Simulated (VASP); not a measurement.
VASP ran on this input.

File POSCAR:
```
CoSi2
1
    0.0000000000     2.7336000000     2.7336000000
    2.7336000000     0.0000000000     2.7336000000
    2.7336000000     2.7336000000     0.0000000000
Co Si
1 2
Selective dynamics
Direct
 -0.0128036289   0.0128036289   0.0310945274 F F F
  0.2500000000   0.2500000000   0.2500000000 F F F
  0.7500000000   0.7500000000   0.7500000000 F F F
```

**KPOINTS**
```
Automatic mesh
0
Gamma
7 7 7
0 0 0
```

### INCAR
```
SYSTEM = CoSi2
PREC = Accurate
ENCUT = 400
EDIFF = 1E-6
NELM = 100
ALGO = Normal
LREAL = .FALSE.
LASPH = .TRUE.
ISMEAR = 1
SIGMA = 0.1
GGA = PE
LMAXMIX = 4
LWAVE = .FALSE.
LCHARG = .FALSE.
ISIF = 2
IBRION = 2
NSW = 40
EDIFFG = -0.01
```

POTCAR, in this order: Co Si (PBE.64 set). Program: vasp_std.

Output

standard output:
```
 POSCAR found type information on POSCAR CoSi
 POSCAR found :  2 types and       3 ions
 Reading from existing POTCAR
 Reading from existing POTCAR
 LDA part: xc-table for (Slater+PW92), standard interpolation
 POSCAR, INCAR and KPOINTS ok, starting setup
 WAVECAR not read
 entering main loop
       N       E                     dE             d eps       ncg     rms          rms(c)
DAV:   1     0.604983103434E+02    0.60498E+02   -0.58512E+03  2400   0.108E+03
DAV:   2    -0.168309823160E+02   -0.77329E+02   -0.71981E+02  2412   0.233E+02
DAV:   3    -0.204813778245E+02   -0.36504E+01   -0.35275E+01  3080   0.576E+01
DAV:   4    -0.205707728877E+02   -0.89395E-01   -0.89200E-01  2864   0.893E+00
DAV:   5    -0.205736627915E+02   -0.28899E-02   -0.28890E-02  3240   0.162E+00    0.137E+01
DAV:   6    -0.248124406418E+02   -0.42388E+01   -0.43636E+01  3012   0.139E+02    0.195E+01
DAV:   7    -0.191430979520E+02    0.56693E+01   -0.18144E+01  3136   0.109E+02    0.322E+00
DAV:   8    -0.191864536798E+02   -0.43356E-01   -0.12647E+00  3052   0.970E+00    0.193E+00
DAV:   9    -0.191497752470E+02    0.36678E-01   -0.12127E-01  2948   0.723E+00    0.470E-01
DAV:  10    -0.191496669154E+02    0.10833E-03   -0.68928E-03  3188   0.109E+00    0.850E-02
DAV:  11    -0.191496043956E+02    0.62520E-04   -0.49260E-04  3612   0.409E-01    0.428E-02
DAV:  12    -0.191496384655E+02   -0.34070E-04   -0.62591E-05  2624   0.645E-02    0.242E-02
DAV:  13    -0.191496369275E+02    0.15380E-05   -0.71778E-06  3120   0.384E-02    0.575E-03
DAV:  14    -0.191496369855E+02   -0.58018E-07   -0.82024E-07  1872   0.116E-02
   1 F= -.19149637E+02 E0= -.19149832E+02  d E =-.191496E+02
 curvature:   0.00 expect dE= 0.000E+00 dE for cont linesearch  0.000E+00
 trial: gam= 0.00000 g(F)=  0.000E+00 g(S)=  0.000E+00 ort = 0.000E+00 (trialstep = 0.100E+01)
 search vector abs. value=  0.100E-09
 reached required accuracy - stopping structural energy minimisation
```

OUTCAR:
```
------------------------ aborting loop because EDIFF is reached ----------------------------------------
  FORCE on cell =-STRESS in cart. coord.  units (eV):
  Direction    XX          YY          ZZ          XY          YZ          ZX
  --------------------------------------------------------------------------------------
  Total       -2.2210174     -2.1188717     -2.1013343      0.2297639      0.0000000      0.0000000
  in kB      -87.1019053    -83.0960440    -82.4082784      9.0106796      0.0000000      0.0000000
  external PRESSURE =     -84.2020759 kB  Pullay stress =       0.0000000 kB
  volume of cell :       40.85
      direct lattice vectors                 reciprocal lattice vectors
     0.000000000  2.733600000  2.733600000    -0.182908984  0.182908984  0.182908984
     2.733600000  0.000000000  2.733600000     0.182908984 -0.182908984  0.182908984
     2.733600000  2.733600000  0.000000000     0.182908984  0.182908984 -0.182908984
 POSITION                                       TOTAL-FORCE (eV/Angst)
 -----------------------------------------------------------------------------------
      0.12000      2.78360      2.73360        -1.123395     -0.484356      0.000000
      1.36680      1.36680      1.36680         0.561697      0.242178      0.099145
      4.10040      4.10040      4.10040         0.561697      0.242178     -0.099145
 -----------------------------------------------------------------------------------
    total drift:                               -0.000183     -0.000057      0.000000
  FREE ENERGIE OF THE ION-ELECTRON SYSTEM (eV)
  ---------------------------------------------------
  free  energy   TOTEN  =       -19.1496369855 eV

  energy  without entropy=      -19.1502225392  energy(sigma->0) =      -19.14983217

 reached required accuracy - stopping structural energy minimisation
```
(Selected blocks of OUTCAR.)

### Question
Read input and log: which fault does this run have?
A. POTIM is too large for the ionic optimiser
B. ALGO = VeryFast starts from random orbitals with almost no delay (NELMDL = -1)
C. NSW is too small for the relaxation to finish
D. selective dynamics freezes every atom

### Answer
D, selective dynamics freezes every atom. The run ends without an error. Against the sound run, the energy per atom (σ→0) rises by 0.026 eV/atom; the pressure increases by 1.06 GPa; the largest force rises by 1.215 eV/Å.

To mend it, correct POSCAR.
POSCAR:
```
CoSi2
1
    0.0000000000     2.7336000000     2.7336000000
    2.7336000000     0.0000000000     2.7336000000
    2.7336000000     2.7336000000     0.0000000000
Co Si
1 2
Direct
 -0.0128036289   0.0128036289   0.0310945274
  0.2500000000   0.2500000000   0.2500000000
  0.7500000000   0.7500000000   0.7500000000
```
The mended run (PBE GGA, plane waves, VASP's PBE PAW potentials (set 64)) converges, and its OSZICAR ends with
```
   6 F= -.19228449E+02 E0= -.19228347E+02  d E =-.546258E-03
```

The compound is CoSi2 in the fluorite structure. The cell was not relaxed at this level, atoms are displaced from their ideal sites. The run is not spin-polarised, so no magnetic state was tried. The electron count is odd and the run is not spin-polarised, which forces a metal.
